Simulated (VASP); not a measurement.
# HoO (P-6m2) in VASP: notebook

Runs on HoO. Level: r2SCAN+U. Tasks: single point.

All numbers are computed with VASP 6.6.1; they aren't measurements. Logs are shortened: lines on timing, memory, paths and dates and some standing lists are left out, and cuts for length are marked.

## (1) The structure

It takes space group P-6m2 (No. 187, hexagonal). Conventional cell: a = 3.064 Å, b = 3.064 Å, c = 2.990 Å, α = 90.00°, β = 90.00°, γ = 120.00°. Ho (site symmetry -6m2) has 6 O at 2.32 Å as nearest neighbours. Around O (site symmetry -6m2) lie 6 Ho at 2.32 Å.

The cell comes from a database or a generator and needn't be the stable form of this composition.

## (2) Single point, r2SCAN+U, collinear spin, ferromagnetic start

Contents of INCAR:

```
SYSTEM = HoO
PREC = Accurate
ENCUT = 520
EDIFF = 1E-7
ISMEAR = 0
SIGMA = 0.05
LREAL = .False.
LASPH = .True.
NELM = 120
ALGO = Normal
ISIF = 2
LWAVE = .False.
LCHARG = .False.
ISPIN = 2
MAGMOM = 4 0
LORBIT = 11
NUPDOWN = 3
LMAXMIX = 6
LDAU = .True.
LDAUTYPE = 2
LDAUL = 3 -1
LDAUU = 4 0
LDAUJ = 0 0
LDAUPRINT = 1
METAGGA = R2SCAN
LMIXTAU = .True.
NBANDS = 24
```

Contents of KPOINTS:

```
Automatic mesh
0
Gamma
  7 7 6
  0 0 0
```

Contents of POSCAR:

```
HoO
1.0
    3.0640300800      0.0000000000      0.0000000000
   -1.5320150400      2.6535278900      0.0000000000
    0.0000000000      0.0000000000      2.9903415500
Ho O
1 1
Direct
    0.0000000000      0.0000000000      0.0000000000
    0.6666666667      0.3333333333      0.5000000000
```

Potentials or basis: VASP PAW PBE potentials, release 64 (Ho, O).

Launch:

```sh
> cat potpaw_PBE.64/Ho/POTCAR potpaw_PBE.64/O/POTCAR > POTCAR
> mpirun -np 1 vasp_std > vasp.out
```

OUTCAR:

```text
SYSTEM = HoO
   PREC = Accurate
   ENCUT = 520
   EDIFF = 1E-7
   ISMEAR = 0
   LREAL = .False.
   LASPH = .True.
   NELM = 120
   ISIF = 2
   ISPIN = 2
   LORBIT = 11
   NUPDOWN = 3
   METAGGA = R2SCAN

 ion  position               nearest neighbor table
   1  0.000  0.000  0.000-   2 2.32   2 2.32   2 2.32   2 2.32   2 2.32   2 2.32
   2  0.667  0.333  0.500-   1 2.32   1 2.32   1 2.32   1 2.32   1 2.32   1 2.32

  LATTYP: Found a hexagonal cell.
 ALAT       =     3.0640300800
 C/A-ratio  =     0.9759504548

  Lattice vectors:

 A1 = (   3.0640300800,   0.0000000000,   0.0000000000)
 A2 = (  -1.5320150400,   2.6535278900,   0.0000000000)
 A3 = (   0.0000000000,   0.0000000000,   2.9903415500)

Analysis of symmetry for initial positions (statically):
=====================================================================
 Subroutine PRICEL returns:
 Original cell was already a primitive cell.

 Routine SETGRP: Setting up the symmetry group for a
 hexagonal supercell.

 Subroutine GETGRP returns: Found 12 space group operations
 (whereof 12 operations were pure point group operations)
 out of a pool of 24 trial point group operations.

The static configuration has the point symmetry D_3h.

Analysis of symmetry for dynamics (positions and initial velocities):
=====================================================================
 Subroutine PRICEL returns:
 Original cell was already a primitive cell.

 Routine SETGRP: Setting up the symmetry group for a
 hexagonal supercell.

 Subroutine GETGRP returns: Found 12 space group operations
 (whereof 12 operations were pure point group operations)
 out of a pool of 24 trial point group operations.

The dynamic configuration has the point symmetry D_3h.

Analysis of structural, dynamic, and magnetic symmetry:
=====================================================================
 Subroutine PRICEL returns:
 Original cell was already a primitive cell.

 Routine SETGRP: Setting up the symmetry group for a
 hexagonal supercell.

 Subroutine GETGRP returns: Found 12 space group operations
 (whereof 12 operations were pure point group operations)
 out of a pool of 24 trial point group operations.

The overall configuration has the point symmetry D_3h.

 Subroutine INISYM returns: Found 12 space group operations
 (whereof 12 operations are pure point group operations),
 and found     1 'primitive' translations

----------------------------------------------------------------------------------------

                                     Primitive cell

  volume of cell :      24.3129

  direct lattice vectors                    reciprocal lattice vectors
     3.064030080  0.000000000  0.000000000     0.326367553  0.188428394  0.000000000
[... 128 lines left out ...]

 number of electron      27.0000015 magnetization       2.6954835

 Free energy of the ion-electron system (eV)
  ---------------------------------------------------
  ext. energy  EPLUGINS =         0.00000000
  ---------------------------------------------------
  free energy    TOTEN  =       -50.10343225 eV

  energy without entropy =      -50.09437142  energy(sigma->0) =      -50.09890184

atom =   1  type =  1  l = 3

 onsite density matrix

spin component  1

  0.9951  0.0000  0.0000  0.0000  0.0000 -0.0000 -0.0000
  0.0000  0.9998 -0.0000 -0.0000 -0.0000 -0.0000 -0.0000
  0.0000 -0.0000  0.9951  0.0000 -0.0000  0.0000 -0.0000
  0.0000 -0.0000  0.0000  0.9948 -0.0000  0.0000 -0.0000
  0.0000 -0.0000 -0.0000 -0.0000  0.9951  0.0000  0.0000
 -0.0000 -0.0000  0.0000  0.0000  0.0000  0.9998  0.0000
 -0.0000 -0.0000 -0.0000 -0.0000  0.0000  0.0000  0.9929

spin component  2

  0.0721 -0.0000  0.0000  0.0000 -0.0000 -0.0000 -0.0000
 -0.0000  0.0138 -0.0000 -0.0000 -0.0000  0.0000 -0.0000
  0.0000 -0.0000  0.9929 -0.0000  0.0000  0.0000  0.0000
  0.0000 -0.0000 -0.0000  0.0086  0.0000  0.0000 -0.0000
 -0.0000 -0.0000  0.0000  0.0000  0.9929  0.0000  0.0000
 -0.0000  0.0000  0.0000  0.0000  0.0000  0.0138  0.0000
 -0.0000 -0.0000  0.0000 -0.0000  0.0000  0.0000  0.9889

 occupancies and eigenvectors

  o =  0.0086  v =  0.0000  0.0000  0.0000  0.0000  0.0000  0.0000  0.0000 -0.0000  0.0000  0.0000  1.0000 -0.0000 -0.0000 -0.0000      0.0000  0.0000  0.0000  0.0000  0.0000  0.0000  0.0000  0.0000  0.0000  0.0000  0.0000  0.0000  0.0000  0.0000
  o =  0.0138  v =  0.0000  0.0000  0.0000  0.0000  0.0000  0.0000  0.0000  0.0000  0.0051 -0.0000  0.0000 -0.0000  1.0000 -0.0000      0.0000  0.0000  0.0000  0.0000  0.0000  0.0000  0.0000  0.0000  0.0000  0.0000  0.0000  0.0000  0.0000  0.0000
  o =  0.0138  v =  0.0000  0.0000  0.0000  0.0000  0.0000  0.0000  0.0000 -0.0000 -1.0000  0.0000  0.0000 -0.0000  0.0051 -0.0000      0.0000  0.0000  0.0000  0.0000  0.0000  0.0000  0.0000  0.0000  0.0000  0.0000  0.0000  0.0000  0.0000  0.0000
  o =  0.0721  v =  0.0000  0.0000  0.0000  0.0000  0.0000  0.0000  0.0000 -1.0000  0.0000  0.0000  0.0000 -0.0000  0.0000 -0.0000      0.0000  0.0000  0.0000  0.0000  0.0000  0.0000  0.0000  0.0000  0.0000  0.0000  0.0000  0.0000  0.0000  0.0000
  o =  0.9889  v =  0.0000  0.0000  0.0000  0.0000  0.0000  0.0000  0.0000 -0.0000 -0.0000 -0.0000  0.0000 -0.0000  0.0000  1.0000      0.0000  0.0000  0.0000  0.0000  0.0000  0.0000  0.0000  0.0000  0.0000  0.0000  0.0000  0.0000  0.0000  0.0000
  o =  0.9929  v =  0.0000  0.0000  0.0000  0.0000  0.0000  0.0000  0.0000 -0.0000 -0.0000 -0.0000  0.0000  1.0000  0.0000  0.0000      0.0000  0.0000  0.0000  0.0000  0.0000  0.0000  0.0000  0.0000  0.0000  0.0000  0.0000  0.0000  0.0000  0.0000
  o =  0.9929  v =  0.0000  0.0000  0.0000  0.0000  0.0000  0.0000  0.0000  0.0000  0.0000  1.0000 -0.0000  0.0000  0.0000  0.0000      0.0000  0.0000  0.0000  0.0000  0.0000  0.0000  0.0000  0.0000  0.0000  0.0000  0.0000  0.0000  0.0000  0.0000
  o =  0.9929  v = -0.0000 -0.0000 -0.0000  0.0000  0.0000  0.0000 -1.0000  0.0000  0.0000  0.0000  0.0000  0.0000  0.0000  0.0000      0.0000  0.0000  0.0000  0.0000  0.0000  0.0000  0.0000  0.0000  0.0000  0.0000  0.0000  0.0000  0.0000  0.0000
  o =  0.9948  v =  0.0000 -0.0000 -0.0000  1.0000  0.0000 -0.0000  0.0000  0.0000  0.0000  0.0000  0.0000  0.0000  0.0000  0.0000      0.0000  0.0000  0.0000  0.0000  0.0000  0.0000  0.0000  0.0000  0.0000  0.0000  0.0000  0.0000  0.0000  0.0000
  o =  0.9951  v = -0.0000 -0.0000  0.0000 -0.0000  1.0000 -0.0000  0.0000  0.0000  0.0000  0.0000  0.0000  0.0000  0.0000  0.0000      0.0000  0.0000  0.0000  0.0000  0.0000  0.0000  0.0000  0.0000  0.0000  0.0000  0.0000  0.0000  0.0000  0.0000
  o =  0.9951  v =  0.0000 -0.0000 -1.0000 -0.0000  0.0000  0.0000  0.0000  0.0000  0.0000  0.0000  0.0000  0.0000  0.0000  0.0000      0.0000  0.0000  0.0000  0.0000  0.0000  0.0000  0.0000  0.0000  0.0000  0.0000  0.0000  0.0000  0.0000  0.0000
  o =  0.9951  v =  1.0000 -0.0000  0.0000  0.0000  0.0000  0.0000 -0.0000  0.0000  0.0000  0.0000  0.0000  0.0000  0.0000  0.0000      0.0000  0.0000  0.0000  0.0000  0.0000  0.0000  0.0000  0.0000  0.0000  0.0000  0.0000  0.0000  0.0000  0.0000
  o =  0.9998  v = -0.0000 -0.9532  0.0000  0.0000 -0.0000  0.3023  0.0000  0.0000  0.0000  0.0000  0.0000  0.0000  0.0000  0.0000      0.0000  0.0000  0.0000  0.0000  0.0000  0.0000  0.0000  0.0000  0.0000  0.0000  0.0000  0.0000  0.0000  0.0000
  o =  0.9998  v =  0.0000 -0.3023  0.0000 -0.0000 -0.0000 -0.9532 -0.0000  0.0000  0.0000  0.0000  0.0000  0.0000  0.0000  0.0000      0.0000  0.0000  0.0000  0.0000  0.0000  0.0000  0.0000  0.0000  0.0000  0.0000  0.0000  0.0000  0.0000  0.0000

 number of electron      27.0000014 magnetization       3.0000043

 Free energy of the ion-electron system (eV)
  ---------------------------------------------------
  ext. energy  EPLUGINS =         0.00000000
  ---------------------------------------------------
  free energy    TOTEN  =       -47.86484575 eV

  energy without entropy =      -47.86437694  energy(sigma->0) =      -47.86461134

 E-fermi :   7.5279     XC(G=0): -13.6954

 val. band max:        7.5036581807   @ k =   0.2857   0.2857   0.3333
 cond. band min:       5.3883812324   @ k =   0.0000   0.0000   0.0000
 fundamental gap:     -2.1152769483
 Fermi energy:         2.4478338769

 spin component 1

 k-point     1 :       0.0000    0.0000    0.0000
  band No.  band energies     occupation
      1     -44.5918      1.00000
      2     -18.0994      1.00000
      3     -17.9782      1.00000
      4     -17.9781      1.00000
      5     -15.3338      1.00000
      6      -1.2513      1.00000
[... 1289 lines left out ...]
     23      22.5300      0.00000
     24      26.0006      0.00000

 [... further k-points ...]

------------------------ aborting loop because EDIFF is reached ----------------------------------------

  FORCE on cell =-STRESS in cart. coord.  units (eV):
  Direction    XX          YY          ZZ          XY          YZ          ZX
  --------------------------------------------------------------------------------------
  -------------------------------------------------------------------------------------
  Total        5.4290691      5.4290691      5.2176910      0.0000000      0.0000000      0.0000000
  in kB      357.7655155    357.7655163    343.8360946      0.0000000      0.0000000      0.0000000
  external PRESSURE =     353.1223755 kB  Pullay stress =       0.0000000 kB

 VOLUME and BASIS-vectors are now :
 -----------------------------------------------------------------------------
  energy-cutoff  :      520.00
  volume of cell :       24.31
      direct lattice vectors                 reciprocal lattice vectors
     3.064030080  0.000000000  0.000000000     0.326367553  0.188428394  0.000000000
    -1.532015040  2.653527890  0.000000000     0.000000000  0.376856789  0.000000000
     0.000000000  0.000000000  2.990341550     0.000000000  0.000000000  0.334409961

 POSITION                                       TOTAL-FORCE (eV/Angst)
 -----------------------------------------------------------------------------------
      0.00000      0.00000      0.00000         0.000000     -0.000000      0.000000
      1.53202      0.88451      1.49517         0.000000      0.000000      0.000000
 -----------------------------------------------------------------------------------
    total drift:                                0.000000     -0.000000      0.000000

  FREE ENERGIE OF THE ION-ELECTRON SYSTEM (eV)
  ---------------------------------------------------
  free  energy   TOTEN  =       -47.8648457457 eV

  energy  without entropy=      -47.8643769411  energy(sigma->0) =      -47.86461134

 total charge

# of ion       s       p       d       f       tot
--------------------------------------------------
    1        2.077   5.791   0.761  10.045  18.674
    2        1.564   3.552   0.000   0.000   5.116
--------------------------------------------------
tot          3.641   9.343   0.761  10.045  23.790

 magnetization (x)

# of ion       s       p       d       f       tot
--------------------------------------------------
    1       -0.024  -0.090  -0.358   3.889   3.418
    2       -0.008  -0.054   0.000   0.000  -0.062
--------------------------------------------------
tot         -0.031  -0.144  -0.358   3.889   3.356
```

Wall time 1.7 min (1 thread of Intel Xeon 6975P-C (Granite Rapids), shared host); peak memory 0.19 GiB.

What came out:

| Item | Value |
| --- | --- |
| Free energy | -47.8648 eV |
| Pressure | 35.3 GPa |
| Net moment | 3.00 μB per cell |
| Site moments | Ho +3.42; O -0.06 μB |
| Valence electrons inside the program's atomic spheres | Ho 18.67; O 5.12 |

Stress tensor (GPa, compression positive):
```
35.78  0.00  0.00
 0.00 35.78  0.00
 0.00  0.00 34.38
```

Eigenvalues of the final occupation matrices:
| site | spin | trace | eigenvalues |
| --- | --- | --- | --- |
| site 1 f | 1 | 6.97 | 0.99 0.99 1.00 1.00 1.00 1.00 1.00 |
| site 1 f | 2 | 3.08 | 0.01 0.01 0.01 0.07 0.99 0.99 0.99 |

Caveat: the magnetic or orbital state may not be the lowest; the pressure on the cell as given is tens of GPa; the PAW data sets were made with another functional, which shifts forces and pressure a little; spin-orbit coupling is left out, which moves the levels of the heavy elements; the total moment is fixed, so each spin has its own Fermi level. The state reached can hang on the start; a lower one may exist.

## (3) Single point, r2SCAN+U, collinear spin, ferromagnetic start

Contents of INCAR:

```
SYSTEM = HoO
PREC = Accurate
ENCUT = 520
EDIFF = 1E-7
ISMEAR = 0
SIGMA = 0.05
LREAL = .FALSE.
LASPH = .TRUE.
NELM = 120
ALGO = Normal
ISIF = 2
LWAVE = .FALSE.
LCHARG = .TRUE.
ISPIN = 2
MAGMOM = 4 0
LORBIT = 11
LMAXMIX = 6
LDAU = .TRUE.
LDAUTYPE = 2
LDAUL = 3 -1
LDAUU = 2 0
LDAUJ = 0 0
LDAUPRINT = 1
METAGGA = R2SCAN
LMIXTAU = .TRUE.
LELF = .TRUE.
LVHAR = .TRUE.
NBANDS = 24
```

Contents of KPOINTS:

```
Automatic mesh
0
G
  7 7 6
  0 0 0
```

POSCAR is that of step 2.

Potentials or basis: VASP PAW PBE potentials, release 64 (Ho, O).

Launch:

```sh
> cat potpaw_PBE.64/Ho/POTCAR potpaw_PBE.64/O/POTCAR > POTCAR
> mpirun -np 1 vasp_std > vasp.out
```

Wall time 2.1 min (1 thread of Intel Xeon 6975P-C (Granite Rapids), shared host); peak memory 0.19 GiB.

The run converged. Its results:

| Item | Value |
| --- | --- |
| Free energy | -48.2194 eV |
| Pressure | 28.2 GPa |
| Band gap on the k mesh | none (metal or under the smearing width) |
| Net moment | 3.71 μB per cell |
| Site moments | Ho +3.76; O -0.03 μB |
| Valence electrons inside the program's atomic spheres | Ho 18.70; O 5.11 |

Stress tensor (GPa, compression positive):
```
29.53  0.00  0.00
 0.00 29.53  0.00
 0.00  0.00 25.59
```

Levels at points of the mesh, in eV from the Fermi level:
Spin up:
| k point | band 13 | band 14 | band 15 | band 16 | band 17 | band 18 |
| --- | --- | --- | --- | --- | --- | --- |
| (0.00, 0.00, 0.00) | -5.19 | -5.19 | -4.71 | -2.17 | 1.14 | 4.19 |
| (0.00, 0.00, 0.50) | -5.38 | -5.18 | -5.18 | 2.16 | 2.16 | 2.35 |
Spin down:
```
           k point  band 9  band 10  band 11  band 12  band 13  band 14  band 15  band 16
(0.00, 0.00, 0.00)   -3.73    -3.73    -3.70    -2.41    -0.26     0.67     0.67     2.11
(0.00, 0.00, 0.50)   -3.70    -3.70    -3.70    -0.23     0.88     0.88     1.88     2.49
```

Eigenvalues of the final occupation matrices:
| site | spin | trace | eigenvalues |
| --- | --- | --- | --- |
| site 1 f | 1 | 6.96 | 0.99 0.99 0.99 0.99 0.99 1.00 1.00 |
| site 1 f | 2 | 3.11 | 0.01 0.02 0.02 0.11 0.99 0.99 0.99 |

Caveat: the magnetic or orbital state may not be the lowest; the pressure on the cell as given is tens of GPa; the PAW data sets were made with another functional, which shifts forces and pressure a little; spin-orbit coupling is left out, which moves the levels of the heavy elements. The state reached can hang on the start; a lower one may exist.

## (4) Single point, r2SCAN+U, collinear spin, antiferromagnetic start

This run uses another cell than the first one: it holds 4 atoms, not 2.

Contents of INCAR:

```
PREC = Accurate
ENCUT = 520
EDIFF = 1E-6
ISMEAR = 0
SIGMA = 0.05
LREAL = False
LASPH = True
NELM = 120
ALGO = Normal
ISIF = 2
LWAVE = False
LCHARG = False
ISPIN = 2
MAGMOM = 4 -4 0 0
LORBIT = 11
LMAXMIX = 6
LDAU = True
LDAUTYPE = 2
LDAUL = 3 -1
LDAUU = 2 0
LDAUJ = 0 0
LDAUPRINT = 1
METAGGA = R2SCAN
LMIXTAU = True
NBANDS = 39
```

Contents of KPOINTS:

```
Automatic mesh
0
Gamma
  7 7 3
```

Contents of POSCAR:

```
HoO
1.0
    3.0640300800      0.0000000000      0.0000000000
   -1.5320150400      2.6535278900      0.0000000000
    0.0000000000      0.0000000000      5.9806831000
Ho O
2 2
Direct
    0.0000000000      0.0000000000      0.0000000000
    0.0000000000      0.0000000000      0.5000000000
    0.6666666667      0.3333333333      0.2500000000
    0.6666666667      0.3333333333      0.7500000000
```

Launch:

```sh
> cat potpaw_PBE.64/Ho/POTCAR potpaw_PBE.64/O/POTCAR > POTCAR
> mpirun -np 1 vasp_std > vasp.out
```

Wall time 9.8 min (1 thread of Intel Xeon 6975P-C (Granite Rapids), shared host); peak memory 0.24 GiB.

Results (log left out):

```yaml
Free_energy: -96.6635 eV
Pressure: 31.6 GPa
Band_gap_on_the_k_mesh: 0.26 eV
Net_moment: 0.00 μB per cell
Site_moments: Ho +4.30, -4.30; O +0.00 μB
Valence_electrons_inside_the_program's_atomic_spheres: Ho 18.67; O 5.11
```

Stress tensor (GPa, compression positive):
```
32.54  0.00  0.00
 0.00 32.54  0.00
 0.00  0.00 29.79
```

Levels at points of the mesh, in eV from the valence-band top:
Spin up:
| k point | band 23 | band 24 | band 25 | band 26 | band 27 | band 28 | band 29 | band 30 | band 31 | band 32 |
| --- | --- | --- | --- | --- | --- | --- | --- | --- | --- | --- |
| (0.00, 0.00, 0.00) | -4.90 | -4.17 | -3.94 | -3.94 | -2.29 | 0.26 | 0.50 | 0.50 | 1.18 | 2.02 |
Spin down:
```tsv
k point	band 23	band 24	band 25	band 26	band 27	band 28	band 29	band 30	band 31	band 32
(0.00, 0.00, 0.00)	-4.90	-4.17	-3.94	-3.94	-2.29	0.26	0.50	0.50	1.18	2.02
```

Eigenvalues of the final occupation matrices:
```
    site  spin  trace                         eigenvalues
site 1 f     1   6.97  0.99 0.99 1.00 1.00 1.00 1.00 1.00
site 1 f     2   3.03  0.01 0.01 0.02 0.02 0.99 0.99 0.99
site 2 f     1   3.03  0.01 0.01 0.02 0.02 0.99 0.99 0.99
site 2 f     2   6.97  0.99 0.99 1.00 1.00 1.00 1.00 1.00
```

Caveat: the magnetic or orbital state may not be the lowest; the pressure on the cell as given is tens of GPa; the PAW data sets were made with another functional, which shifts forces and pressure a little; spin-orbit coupling is left out, which moves the levels of the heavy elements; an odd mesh through Γ misses points on the zone boundary, where band edges often lie. The state reached can hang on the start; a lower one may exist.

## (5) Overview

```tsv
spin	U	fixed moment (μB)	k mesh	supercell matrix	gap on the mesh (eV)	pressure (GPa)	moment (μB)
collinear, ferromagnetic start	Ho f U = 4 eV	3	7 × 7 × 6	-	-	35.3	3.00
collinear, ferromagnetic start	Ho f U = 2 eV	-	7 × 7 × 6	-	none	28.2	3.71
collinear, antiferromagnetic start	Ho f U = 2 eV	-	7 × 7 × 3	[1, 0, 0, 0, 1, 0, 0, 0, 2]	0.26	31.6	0.00
```

Alike in all rows: task single point; level r2SCAN+U; potentials or basis VASP PAW PBE potentials, release 64 (Ho, O); cell as given; cutoff (eV) 520; smearing gaussian 0.05 eV.

Caveats: the magnetic or orbital state may not be the lowest; the pressure on the cell as given is tens of GPa; the PAW data sets were made with another functional, which shifts forces and pressure a little; spin-orbit coupling is left out, which moves the levels of the heavy elements; the total moment is fixed, so each spin has its own Fermi level (some runs); an odd mesh through Γ misses points on the zone boundary, where band edges often lie (some runs).

Total energies depend on the potentials used, so only differences within one code and one set of settings carry meaning.
